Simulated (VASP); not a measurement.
OSZICAR of a VASP run on BP (zinc blende):

**OSZICAR**
```
       N       E                     dE             d eps       ncg     rms          rms(c)
DAV:   1     0.947520852333E+01    0.94752E+01   -0.42020E+03   752   0.909E+02
DAV:   2    -0.133118400026E+02   -0.22787E+02   -0.22213E+02  1256   0.108E+02
DAV:   3    -0.135515234498E+02   -0.23968E+00   -0.23968E+00   832   0.148E+01
DAV:   4    -0.135521535109E+02   -0.63006E-03   -0.63006E-03  1240   0.779E-01
DAV:   5    -0.135521537106E+02   -0.19969E-06   -0.19968E-06   904   0.112E-02    0.683E+00
DAV:   6    -0.130070391881E+02    0.54511E+00   -0.15134E+00   792   0.660E+00    0.375E+00
DAV:   7    -0.129271445069E+02    0.79895E-01   -0.22263E-01  1120   0.288E+00    0.125E+00
DAV:   8    -0.129194551619E+02    0.76893E-02   -0.27149E-02   848   0.113E+00    0.201E-01
DAV:   9    -0.129197668177E+02   -0.31166E-03   -0.52219E-04  1064   0.204E-01    0.108E-01
DAV:  10    -0.129199681689E+02   -0.20135E-03   -0.29875E-04   848   0.135E-01    0.265E-02
DAV:  11    -0.129199787970E+02   -0.10628E-04   -0.13851E-05  1088   0.321E-02    0.295E-02
DAV:  12    -0.129199795929E+02   -0.79600E-06   -0.32178E-06   792   0.117E-02    0.527E-03
DAV:  13    -0.129199795603E+02    0.32670E-07   -0.71344E-08   672   0.237E-03
   1 F= -.13543536E+02 E0= -.13543536E+02  d E =-.952239E-11
```

Problem. Which electronic solver shows in the log?

Solution. It is blocked Davidson (ALGO = Normal, or the opening steps of other solvers). The INCAR had ALGO = Normal.

Problem. Can the final energy be trusted as converged?

Solution. The run converged. It stopped with EDIFF = 1E-7, NELM = 100 (PBE GGA with D3 dispersion (Becke-Johnson damping), plane waves, VASP's PBE PAW potentials (set 64)).

The compound is BP in the zinc blende structure. This cell is one point of a volume scan, at 1.06 of the reference volume.
